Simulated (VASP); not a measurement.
Level of theory: PBE GGA, VASP's PBE PAW potentials (set 64) (plane waves; VASP).

VASP ran on this input.

File KPOINTS:
```
Automatic
0
gamma
10 10 10
0 0 0
```

POSCAR:
```
GaSb
1.0
  0.0000000000   2.9022461136   2.9022461136
  2.9022461136   0.0000000000   2.9022461136
  2.9022461136   2.9022461136   0.0000000000
Ga Sb
1 1
Cartesian
  0.0000000000   0.0000000000   0.0000000000
  1.4511230568   1.4511230568   1.4511230568
```

### INCAR
```
! general
SYSTEM =GaSb
PREC   =Accurate
ENCUT  =480
LREAL  =.FALSE.
LASPH  =.TRUE.

! electronic loop
EDIFF  =1E-7
NELM   =100
ALGO   =Normal
LMAXMIX=4

! smearing
ISMEAR =1
SIGMA  =0.1

! functional
GGA    =PE

! ions
IBRION =2
NSW    =40
ISIF   =3
EDIFFG =-0.01
PSTRESS=150

! output
LWAVE  =.FALSE.
LCHARG =.FALSE.
```

POTCAR, in this order: Ga_d Sb (PBE.64 set). Program: vasp_std.

The run wrote:

**OSZICAR**
```
       N       E                     dE             d eps       ncg     rms          rms(c)
DAV:   1     0.751188127546E+02    0.75119E+02   -0.86851E+03  1246   0.168E+03
DAV:   2    -0.172949394896E+01   -0.76848E+02   -0.74566E+02  1327   0.300E+02
DAV:   3    -0.693092986079E+01   -0.52014E+01   -0.51521E+01  1537   0.697E+01
DAV:   4    -0.702110007071E+01   -0.90170E-01   -0.90113E-01  1381   0.102E+01
DAV:   5    -0.702365392708E+01   -0.25539E-02   -0.25538E-02  1553   0.153E+00    0.390E+00
DAV:   6    -0.696261407483E+01    0.61040E-01   -0.75427E-02  1742   0.528E+00    0.239E+00
DAV:   7    -0.694005829252E+01    0.22556E-01   -0.63803E-02  1402   0.243E+00    0.380E-01
DAV:   8    -0.694097837570E+01   -0.92008E-03   -0.53186E-03  1499   0.111E+00    0.127E-01
DAV:   9    -0.694141574036E+01   -0.43736E-03   -0.90177E-04  1315   0.250E-01    0.519E-02
DAV:  10    -0.694139869686E+01    0.17043E-04   -0.27818E-05  1536   0.451E-02    0.172E-02
DAV:  11    -0.694142042629E+01   -0.21729E-04   -0.34691E-05  1342   0.429E-02    0.387E-03
DAV:  12    -0.694142078949E+01   -0.36320E-06   -0.10074E-06  1445   0.944E-03    0.137E-03
DAV:  13    -0.694142084166E+01   -0.52165E-07   -0.14525E-07  1240   0.284E-03
   1 F= -.23640786E+01 E0= -.23640846E+01  d E =-.236408E+01
```

OUTCAR:
```
------------------------ aborting loop because EDIFF is reached ----------------------------------------
  FORCE on cell =-STRESS in cart. coord.  units (eV):
  Direction    XX          YY          ZZ          XY          YZ          ZX
  --------------------------------------------------------------------------------------
  Total        4.5756237      4.5756237      4.5756237      0.0000000      0.0000000     -0.0000000
  in kB      149.9436838    149.9436838    149.9436838      0.0000000      0.0000000     -0.0000000
  external PRESSURE =      -0.0563162 kB  Pullay stress =     150.0000000 kB
  volume of cell :       48.89
      direct lattice vectors                 reciprocal lattice vectors
     0.000000000  2.902246114  2.902246114    -0.172280358  0.172280358  0.172280358
     2.902246114  0.000000000  2.902246114     0.172280358 -0.172280358  0.172280358
     2.902246114  2.902246114  0.000000000     0.172280358  0.172280358 -0.172280358
  FREE ENERGIE OF THE ION-ELECTRON SYSTEM (eV)
  ---------------------------------------------------
  free  energy   TOTEN  =        -6.9414208417 eV

  energy  without entropy=       -6.9414388325  energy(sigma->0) =       -6.94142684
  enthalpy is  TOTEN    =        -2.3640785791 eV   P V=        4.5773422626

 reached required accuracy - stopping structural energy minimisation
```
(Selected blocks of OUTCAR.)

The compound is GaSb in the zinc blende structure. It was relaxed first under an external pressure of 15 GPa. Real GaSb turns into a denser, metallic phase well below this pressure, so the zinc blende cell here is a compressed metastable one, held by its symmetry.
